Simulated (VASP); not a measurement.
# ThS2 (Fm-3m) in VASP: a series of runs, part 2 of 2

VASP 6.6.1. Earlier steps stand in the parts before.

**3. Single point, PBE**

This run uses another cell than the first one, of 31.95 Å³/atom.

The input, INCAR:

```
SYSTEM = ThS2
  PREC = Accurate
  ENCUT = 500
  EDIFF = 1E-6
  ISMEAR = 0
  SIGMA = 0.05
  LREAL = .False.
  LASPH = .True.
  NELM = 200
  ALGO = Normal
  ISIF = 2
  LWAVE = .False.
  LCHARG = .False.
  GGA = PE
  NBANDS = 19
  GGA_COMPAT = .False.
  LMAXMIX = 6
```

The input, KPOINTS:

```
regular mesh
0
Gamma
  4 4 4
  0 0 0
```

The input, POSCAR:

```
ThS2
1.0
    0.0000000000      3.6322097209      3.6322097209
    3.6322097209      0.0000000000      3.6322097209
    3.6322097209      3.6322097209      0.0000000000
Th S
1 2
Direct
    0.0000000000      0.0000000000      0.0000000000
    0.2500000000      0.2500000000      0.2500000000
    0.7500000000      0.7500000000      0.7500000000
```

Potentials or basis: VASP PAW PBE potentials, release 64 (Th, S).

Command:

```console
$ cat potpaw_PBE.64/Th/POTCAR potpaw_PBE.64/S/POTCAR > POTCAR
$ mpirun -np 1 vasp_std > vasp.out
```

OUTCAR:

```text
SYSTEM = ThS2
   PREC = Accurate
   ENCUT = 500
   EDIFF = 1E-6
   ISMEAR = 0
   LREAL = .False.
   LASPH = .True.
   NELM = 200
   ISIF = 2
   GGA = PE

 ion  position               nearest neighbor table
   1  0.000  0.000  0.000-   3 3.15   3 3.15   3 3.15   2 3.15   2 3.15   2 3.15   3 3.15   2 3.15

   2  0.250  0.250  0.250-   1 3.15   1 3.15   1 3.15   1 3.15
   3  0.750  0.750  0.750-   1 3.15   1 3.15   1 3.15   1 3.15

  LATTYP: Found a face centered cubic cell.
 ALAT       =     7.2644194418

  Lattice vectors:

 A1 = (   0.0000000000,   3.6322097209,   3.6322097209)
 A2 = (   3.6322097209,   0.0000000000,   3.6322097209)
 A3 = (   3.6322097209,   3.6322097209,   0.0000000000)

Analysis of symmetry for initial positions (statically):
=====================================================================
 Subroutine PRICEL returns:
 Original cell was already a primitive cell.

 Routine SETGRP: Setting up the symmetry group for a
 face centered cubic supercell.

 Subroutine GETGRP returns: Found 48 space group operations
 (whereof 48 operations were pure point group operations)
 out of a pool of 48 trial point group operations.

[... 146 lines left out ...]
  energy without entropy =      -20.64452956  energy(sigma->0) =      -20.64452956

 E-fermi :   2.9203     XC(G=0):  -8.6905

 val. band max:        2.6472887917   @ k =   0.5000   0.5000   0.0000
 cond. band min:       4.8992435192   @ k =   0.5000   0.5000   0.0000
 fundamental gap:      2.2519547274
 Fermi energy:         2.9202700852

 k-point     1 :       0.0000    0.0000    0.0000
  band No.  band energies     occupation
      1     -36.9391      2.00000
      2     -14.6004      2.00000
      3     -14.6004      2.00000
      4     -14.6004      2.00000
      5      -8.6883      2.00000
      6      -7.4612      2.00000
[... 153 lines left out ...]
      6      -7.8651      2.00000
[... 11 lines left out ...]
     18       5.2426      0.00000
     19       5.9454      0.00000

------------------------ aborting loop because EDIFF is reached ----------------------------------------

  FORCE on cell =-STRESS in cart. coord.  units (eV):
  Direction    XX          YY          ZZ          XY          YZ          ZX
  --------------------------------------------------------------------------------------
  -------------------------------------------------------------------------------------
  Total       -8.0650564     -8.0650564     -8.0650564      0.0000000      0.0000000      0.0000000
  in kB     -134.8264958   -134.8264958   -134.8264958      0.0000000      0.0000000      0.0000000
  external PRESSURE =    -134.8264958 kB  Pullay stress =       0.0000000 kB

 VOLUME and BASIS-vectors are now :
 -----------------------------------------------------------------------------
  energy-cutoff  :      500.00
  volume of cell :       95.84
      direct lattice vectors                 reciprocal lattice vectors
     0.000000000  3.632209721  3.632209721    -0.137657250  0.137657250  0.137657250
     3.632209721  0.000000000  3.632209721     0.137657250 -0.137657250  0.137657250
     3.632209721  3.632209721  0.000000000     0.137657250  0.137657250 -0.137657250

 POSITION                                       TOTAL-FORCE (eV/Angst)
 -----------------------------------------------------------------------------------
      0.00000      0.00000      0.00000         0.000000     -0.000000      0.000000
      1.81610      1.81610      1.81610         0.000000      0.000000      0.000000
      5.44831      5.44831      5.44831        -0.000000     -0.000000     -0.000000
 -----------------------------------------------------------------------------------
    total drift:                               -0.000000     -0.000000      0.000000

  FREE ENERGIE OF THE ION-ELECTRON SYSTEM (eV)
  ---------------------------------------------------
  free  energy   TOTEN  =       -20.6445295554 eV

  energy  without entropy=      -20.6445295554  energy(sigma->0) =      -20.64452956
```

stdout:

```text
POSCAR found type information on POSCAR ThS
 POSCAR found :  2 types and       3 ions
 scaLAPACK will be used
 LDA part: xc-table for (Slater+PW92), standard interpolation
 POSCAR, INCAR and KPOINTS ok, starting setup
 FFT: planning ... GRIDC
 FFT: planning ... GRID_SOFT
 FFT: planning ... GRID
 WAVECAR not read
 entering main loop
```

Run time: 16 s. Hardware: 1 thread of Intel Xeon Platinum 8488C (Sapphire Rapids), shared host; peak memory 0.24 GiB.

What came out:

* Free energy: -20.6445 eV
* Pressure: -13.5 GPa
* Band gap on the k mesh: 2.25 eV

Levels at points of the mesh, in eV from the valence-band top:
```csv
k point,band 10,band 11,band 12,band 13,band 14,band 15
"(0.00, 0.00, 0.00)",-0.18,-0.18,-0.18,2.55,2.55,2.59
"(0.50, 0.00, 0.00)",-1.26,-0.90,-0.90,2.25,2.44,2.44
"(0.50, 0.50, 0.00)",-0.48,-0.48,0.00,2.25,2.41,2.41
```

Caveat: the cell stands under tension; spin-orbit coupling is left out, which moves the levels of the heavy elements. A k mesh can miss the band edges.

**4. Single point, PBE (23.43 Å³/atom)**

This run uses another cell than the first one, of 23.43 Å³/atom.

The input, INCAR:

```
SYSTEM = ThS2
PREC = Accurate
ENCUT = 500
EDIFF = 1E-6
ISMEAR = 0
SIGMA = 0.05
LREAL = .False.
LASPH = .True.
NELM = 200
ALGO = Normal
ISIF = 2
LWAVE = .False.
LCHARG = .False.
GGA = PE
NBANDS = 19
GGA_COMPAT = .False.
LMAXMIX = 6
```

The input, KPOINTS:

```
regular mesh
0
Gamma
  6 6 6
  0 0 0
```

The input, POSCAR:

```
ThS2
1.0
    0.0000000000      3.2754770627      3.2754770627
    3.2754770627      0.0000000000      3.2754770627
    3.2754770627      3.2754770627      0.0000000000
Th S
1 2
Direct
    0.0000000000      0.0000000000      0.0000000000
    0.2500000000      0.2500000000      0.2500000000
    0.7500000000      0.7500000000      0.7500000000
```

Command:

```console
$ cat potpaw_PBE.64/Th/POTCAR potpaw_PBE.64/S/POTCAR > POTCAR
$ mpirun -np 1 vasp_std > vasp.out
```

It took 17 s on 1 thread of Intel Xeon Platinum 8488C (Sapphire Rapids), shared host; peak memory 0.21 GiB.

Results (log left out):

```
Free energy            : -21.6920 eV
Pressure               : 5.6 GPa
Band gap on the k mesh : 2.52 eV (least direct gap 2.66 eV)
```

Levels at points of the mesh, in eV from the valence-band top:
```tsv
k point	band 8	band 9	band 10	band 11	band 12	band 13	band 14	band 15	band 16	band 17
(0.00, 0.00, 0.00)	-3.90	-3.90	-0.30	-0.30	-0.30	2.52	2.52	3.99	3.99	3.99
(0.50, 0.00, 0.00)	-3.08	-1.93	-1.71	-1.14	-1.14	2.97	3.49	3.49	3.63	3.63
(0.50, 0.50, 0.00)	-2.13	-2.13	-0.72	-0.72	-0.06	2.60	2.97	3.55	3.55	3.95
```

Caveat: the cell stands under pressure; spin-orbit coupling is left out, which moves the levels of the heavy elements. A k mesh can miss the band edges.

**5. Single point, PBE (24.30 Å³/atom)**

This run uses another cell than the first one, of 24.30 Å³/atom.

The input, INCAR:

```
ALGO = Normal ; EDIFF = 1E-6
ENCUT = 500 ; GGA = PE
GGA_COMPAT = False ; ISIF = 2
ISMEAR = 0 ; LASPH = True
LCHARG = True ; LELF = True
LMAXMIX = 6 ; LREAL = False
LVHAR = True ; LWAVE = False
NBANDS = 19 ; NELM = 200
PREC = Accurate ; SIGMA = 0.05
```

The input, KPOINTS:

```
k-points
0
Gamma
  6 6 6
```

The input, POSCAR:

```
ThS2
1.0
    0.0000000000      3.3154258421      3.3154258421
    3.3154258421      0.0000000000      3.3154258421
    3.3154258421      3.3154258421      0.0000000000
Th S
1 2
Direct
    0.0000000000      0.0000000000      0.0000000000
    0.2500000000      0.2500000000      0.2500000000
    0.7500000000      0.7500000000      0.7500000000
```

Potentials or basis: VASP PAW PBE potentials, release 64 (Th, S).

Command:

```console
$ cat potpaw_PBE.64/Th/POTCAR potpaw_PBE.64/S/POTCAR > POTCAR
$ mpirun -np 1 vasp_std > vasp.out
```

OUTCAR:

```text
EDIFF = 1E-6
   ENCUT = 500
   GGA = PE
   ISIF = 2
   ISMEAR = 0
   LASPH = True
   LREAL = False
   NELM = 200
   PREC = Accurate

 ion  position               nearest neighbor table
   1  0.000  0.000  0.000-   3 2.87   3 2.87   3 2.87   2 2.87   3 2.87   2 2.87   2 2.87   2 2.87

   2  0.250  0.250  0.250-   1 2.87   1 2.87   1 2.87   1 2.87
   3  0.750  0.750  0.750-   1 2.87   1 2.87   1 2.87   1 2.87

  LATTYP: Found a face centered cubic cell.
 ALAT       =     6.6308516842

  Lattice vectors:

 A1 = (   0.0000000000,   3.3154258421,   3.3154258421)
 A2 = (   3.3154258421,   0.0000000000,   3.3154258421)
 A3 = (   3.3154258421,   3.3154258421,   0.0000000000)

Analysis of symmetry for initial positions (statically):
=====================================================================
 Subroutine PRICEL returns:
 Original cell was already a primitive cell.

 Routine SETGRP: Setting up the symmetry group for a
 face centered cubic supercell.

 Subroutine GETGRP returns: Found 48 space group operations
 (whereof 48 operations were pure point group operations)
 out of a pool of 48 trial point group operations.

The static configuration has the point symmetry O_h .

Analysis of symmetry for dynamics (positions and initial velocities):
=====================================================================
 Subroutine PRICEL returns:
 Original cell was already a primitive cell.

 Routine SETGRP: Setting up the symmetry group for a
 face centered cubic supercell.

 Subroutine GETGRP returns: Found 48 space group operations
 (whereof 48 operations were pure point group operations)
 out of a pool of 48 trial point group operations.

The dynamic configuration has the point symmetry O_h .

 Subroutine INISYM returns: Found 48 space group operations
 (whereof 48 operations are pure point group operations),
 and found     1 'primitive' translations

----------------------------------------------------------------------------------------

                                     Primitive cell

  volume of cell :      72.8866

  direct lattice vectors                    reciprocal lattice vectors
     0.000000000  3.315425842  3.315425842    -0.150810190  0.150810190  0.150810190
     3.315425842  0.000000000  3.315425842     0.150810190 -0.150810190  0.150810190
     3.315425842  3.315425842  0.000000000     0.150810190  0.150810190 -0.150810190

  length of vectors
     4.688720191  4.688720191  4.688720191     0.261210911  0.261210911  0.261210911

  position of ions in fractional coordinates (direct lattice)
     0.000000000  0.000000000  0.000000000
     0.250000000  0.250000000  0.250000000
     0.750000000  0.750000000  0.750000000

  ion indices of the primitive-cell ions
   primitive index   ion index
                 1           1
                 2           2
                 3           3

----------------------------------------------------------------------------------------

 KPOINTS: k-points

Automatic generation of k-mesh.
 Grid dimensions read from file:
 generate k-points for:    6    6    6

 Generating k-lattice:

  Cartesian coordinates                     Fractional coordinates (reciprocal lattice)
    -0.025135032  0.025135032  0.025135032     0.166666667  0.000000000  0.000000000
     0.025135032 -0.025135032  0.025135032     0.000000000  0.166666667  0.000000000
     0.025135032  0.025135032 -0.025135032     0.000000000  0.000000000  0.166666667

  Length of vectors
     0.043535152  0.043535152  0.043535152

  Shift w.r.t. Gamma in fractional coordinates (k-lattice)
     0.000000000  0.000000000  0.000000000

 Subroutine IBZKPT returns following result:
 ===========================================

 Found     16 irreducible k-points:

 Following reciprocal coordinates:
            Coordinates               Weight
  0.000000  0.000000  0.000000      1.000000
  0.166667  0.000000  0.000000      8.000000
  0.333333  0.000000  0.000000      8.000000
  0.500000  0.000000  0.000000      4.000000
  0.166667  0.166667  0.000000      6.000000
  0.333333  0.166667  0.000000     24.000000
[... 8 lines left out ...]
 -0.333333  0.333333  0.166667     24.000000
 -0.333333  0.500000  0.166667     12.000000
   k-points           NKPTS =     16   k-points in BZ     NKDIM =     16   number of bands    NBANDS=     19
   number of dos      NEDOS =    301   number of ions     NIONS =      3
   total plane-waves  NPLWV =  46656
   dimension x,y,z NGX =    36 NGY =   36 NGZ =   36
   dimension x,y,z NGXF=    72 NGYF=   72 NGZF=   72
   ions per type =               1   2
   NGX,Y,Z   is equivalent  to a cutoff of  12.76, 12.76, 12.76 a.u.
   NGXF,Y,Z  is equivalent  to a cutoff of  25.53, 25.53, 25.53 a.u.
 SYSTEM =  unknown system
   PREC   = accura    normal or accurate (medium, high low for compatibility)
   ISTART =      0    job   : 0-new  1-cont  2-samecut
   ICHARG =      2    charge: 1-file 2-atom 10-const
   ISPIN  =      1    spin polarized calculation?
   LNONCOLLINEAR =      F non collinear calculations
   LSORBIT =      F    spin-orbit coupling
   LASPH  =      T    aspherical Exc in radial PAW
   ENCUT  =  500.0 eV  36.75 Ry    6.06 a.u.   8.55  8.55  8.55*2*pi/ulx,y,z
   NELM   =    200;   NELMIN=  2; NELMDL= -5     # of ELM steps
   EDIFF  = 0.1E-05   stopping-criterion for ELM
   LREAL  =      F    real-space projection
   EDIFFG = 0.1E-04   stopping-criterion for IOM
   NSW    =      0    number of steps for IOM
   IBRION =     -1    ionic relax: 0-MD 1-quasi-New 2-CG
   NFREE  =      0    steps in history (QN), initial steepest desc. (CG)
   ISIF   =      2    stress and relaxation
   ISYM   =      2    0-nonsym 1-usesym 2-fastsym
   POTIM  = 0.5000    time-step for ionic-motion
   TEBEG  =    0.0;   TEEND  =   0.0 temperature during run
   PSTRESS=    0.0 pullay stress
   NELECT =      24.0000    total number of electrons
   NUPDOWN=      -1.0000    fix difference up-down
   EMIN   =  10.00;   EMAX   =-10.00  energy-range for DOS
   EFERMI =   0.00;   METHOD = LEGACY
   ISMEAR =     0;   SIGMA  =   0.05  broadening in eV -4-tet -1-fermi 0-gaus
   EFERMI_NEDOS =   21; number of points for ismear=-14 and -15
   IALGO  =     38    algorithm
   IMIX   =      4    mixing-type and parameters
     AMIX     =   0.40;   BMIX     =  1.00
     AMIX_MAG =   1.60;   BMIX_MAG =  1.00
  volume/ion in A,a.u.               =      24.30       163.95
  Fermi-wavevector in a.u.,A,eV,Ry     =   1.130479  2.136296 17.388019  1.277983
  Thomas-Fermi vector in A             =   2.267176
   LORBIT       =      0    0 simple, 1 ext, 2 COOP (PROOUT), +10 PAW based schemes
   GGA     = PE    functional components
   LHFCALC =     F    Hartree Fock is set to
   AEXX    =    0.0000 exact exchange contribution
   IVDW    =     0    specifies the selected vdW correction
   LEPSILON=     F    determine dielectric tensor
   LRPA    =     F    only Hartree local field effects (RPA)
 non-spin polarized calculation
 Gauss-broadening in eV      SIGMA  =   0.05
  energy-cutoff  :      500.00
  volume of cell :       72.89
 maximum number of plane-waves:      1874
 NGX is ok and might be reduce to    36
   NGX = 17   NGY = 17   NGZ = 17

 number of electron      23.9999998 magnetization

 Free energy of the ion-electron system (eV)
  ---------------------------------------------------
  ext. energy  EPLUGINS =         0.00000000
  ---------------------------------------------------
  free energy    TOTEN  =       -21.75277664 eV

  energy without entropy =      -21.75277664  energy(sigma->0) =      -21.75277664

 E-fermi :   5.2449     XC(G=0):  -9.8964

 val. band max:        4.8970660321   @ k =  -0.1667   0.1667   0.0000
 cond. band min:       7.4599502174   @ k =   0.0000   0.0000   0.0000
 fundamental gap:      2.5628841853
 Fermi energy:         5.2449109185

 k-point     1 :       0.0000    0.0000    0.0000
  band No.  band energies     occupation
      1     -33.4341      2.00000
      2     -11.3673      2.00000
      3     -11.3673      2.00000
      4     -11.3673      2.00000
      5      -7.4379      2.00000
      6      -5.3909      2.00000
[... 11 lines left out ...]
     18       9.2384      0.00000
     19       9.5366      0.00000
[... 309 lines left out ...]
 k-point    16 :      -0.3333    0.5000    0.1667
  band No.  band energies     occupation
      1     -33.4219      2.00000
      2     -11.9320      2.00000
      3     -11.6617      2.00000
      4     -11.5119      2.00000
      5      -6.0248      2.00000
      6      -5.5678      2.00000
[... 11 lines left out ...]
     18       8.8419      0.00000
     19       8.9912      0.00000

------------------------ aborting loop because EDIFF is reached ----------------------------------------

  FORCE on cell =-STRESS in cart. coord.  units (eV):
  Direction    XX          YY          ZZ          XY          YZ          ZX
  --------------------------------------------------------------------------------------
  -------------------------------------------------------------------------------------
  Total        0.8511022      0.8511022      0.8511022     -0.0000000     -0.0000000      0.0000000
  in kB       18.7087320     18.7087320     18.7087320     -0.0000000     -0.0000000      0.0000000
  external PRESSURE =      18.7087320 kB  Pullay stress =       0.0000000 kB

 VOLUME and BASIS-vectors are now :
 -----------------------------------------------------------------------------
  energy-cutoff  :      500.00
  volume of cell :       72.89
      direct lattice vectors                 reciprocal lattice vectors
     0.000000000  3.315425842  3.315425842    -0.150810190  0.150810190  0.150810190
     3.315425842  0.000000000  3.315425842     0.150810190 -0.150810190  0.150810190
     3.315425842  3.315425842  0.000000000     0.150810190  0.150810190 -0.150810190

 POSITION                                       TOTAL-FORCE (eV/Angst)
 -----------------------------------------------------------------------------------
      0.00000      0.00000      0.00000        -0.000000     -0.000000     -0.000000
      1.65771      1.65771      1.65771         0.000000      0.000000     -0.000000
      4.97314      4.97314      4.97314        -0.000000     -0.000000      0.000000
 -----------------------------------------------------------------------------------
    total drift:                                0.000000      0.000000      0.000000

  FREE ENERGIE OF THE ION-ELECTRON SYSTEM (eV)
  ---------------------------------------------------
  free  energy   TOTEN  =       -21.7527766383 eV

  energy  without entropy=      -21.7527766383  energy(sigma->0) =      -21.75277664
```

stdout:

```text
POSCAR found type information on POSCAR ThS
 POSCAR found :  2 types and       3 ions
 scaLAPACK will be used
 LDA part: xc-table for (Slater+PW92), standard interpolation
 POSCAR, INCAR and KPOINTS ok, starting setup
 FFT: planning ... GRIDC
 FFT: planning ... GRID_SOFT
 FFT: planning ... GRID
 WAVECAR not read
 entering main loop
```

Run time: 18 s. Hardware: 1 thread of Intel Xeon Platinum 8488C (Sapphire Rapids), shared host; peak memory 0.22 GiB.

Results:

```
Free energy            : -21.7528 eV
Pressure               : 1.9 GPa
Band gap on the k mesh : 2.56 eV (least direct gap 2.63 eV)
```

Caveat: spin-orbit coupling is left out, which moves the levels of the heavy elements. A k mesh can miss the band edges.

**6. The runs side by side**

```tsv
cell	k mesh	gap on the mesh (eV)	pressure (GPa)
a = 5.050 Å, angles 60.0°, 3 atoms	4 × 4 × 4	2.41	-12.0
a = 5.137 Å, angles 60.0°, 3 atoms	4 × 4 × 4	2.25	-13.5
a = 4.632 Å, angles 60.0°, 3 atoms	6 × 6 × 6	2.52	5.6
a = 4.689 Å, angles 60.0°, 3 atoms	6 × 6 × 6	2.56	1.9
```

Alike in all rows: task single point; level PBE; potentials or basis VASP PAW PBE potentials, release 64 (Th, S); no spin polarisation; cutoff (eV) 500; smearing gaussian 0.05 eV.

Caveats: spin-orbit coupling is left out, which moves the levels of the heavy elements; the cell stands under tension (at least some runs); the cell stands under pressure (at least some runs).

Total energies depend on the potentials used, so only differences within one code and one set of settings carry meaning.
